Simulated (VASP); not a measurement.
# GaSb (relaxed from the layer:h-BN structure): computed properties

Method: r2SCAN meta-GGA, VASP's PBE PAW potentials (set 64) (plane waves; VASP).

```
Quantity                                                                                 Value
----------------------------------  ----------------------------------------------------------
space group                                                                        P-6m2 (187)
cell                                a = b = 4.399 Å, c = 15.077 Å, α = β = 90.00°, γ = 120.00°
band gap (over mesh and band path)                    none (metal, semimetal or under 0.01 eV)
```

```cif
data_GaSb
_chemical_formula_sum 'Ga1 Sb1'
_space_group_name_H-M_alt 'P 1'
_space_group_IT_number 1
_cell_length_a 4.39911
_cell_length_b 4.39911
_cell_length_c 15.07722
_cell_angle_alpha 90.000
_cell_angle_beta 90.000
_cell_angle_gamma 120.000
loop_
_space_group_symop_operation_xyz
  'x, y, z'
loop_
_atom_site_label
_atom_site_type_symbol
_atom_site_fract_x
_atom_site_fract_y
_atom_site_fract_z
_atom_site_occupancy
Ga1 Ga 0.66667 0.33333 0.50000 1
Sb1 Sb 0.33333 0.66667 0.50000 1
```

The cell holds vacuum, so volume and density refer to the whole cell. The cell holds a wide vacuum, so values per volume refer to the whole cell. Unless said otherwise, spin-orbit coupling is left out, though it shifts the bands of the heavy elements here.

The cell is a hypothetical flat sheet with vacuum, built from a generated structure. Symmetry keeps the sheet flat during relaxation, so a buckled sheet could lie lower in energy and have a different gap. The length c is only the spacing between repeated sheets, not a property of the material.
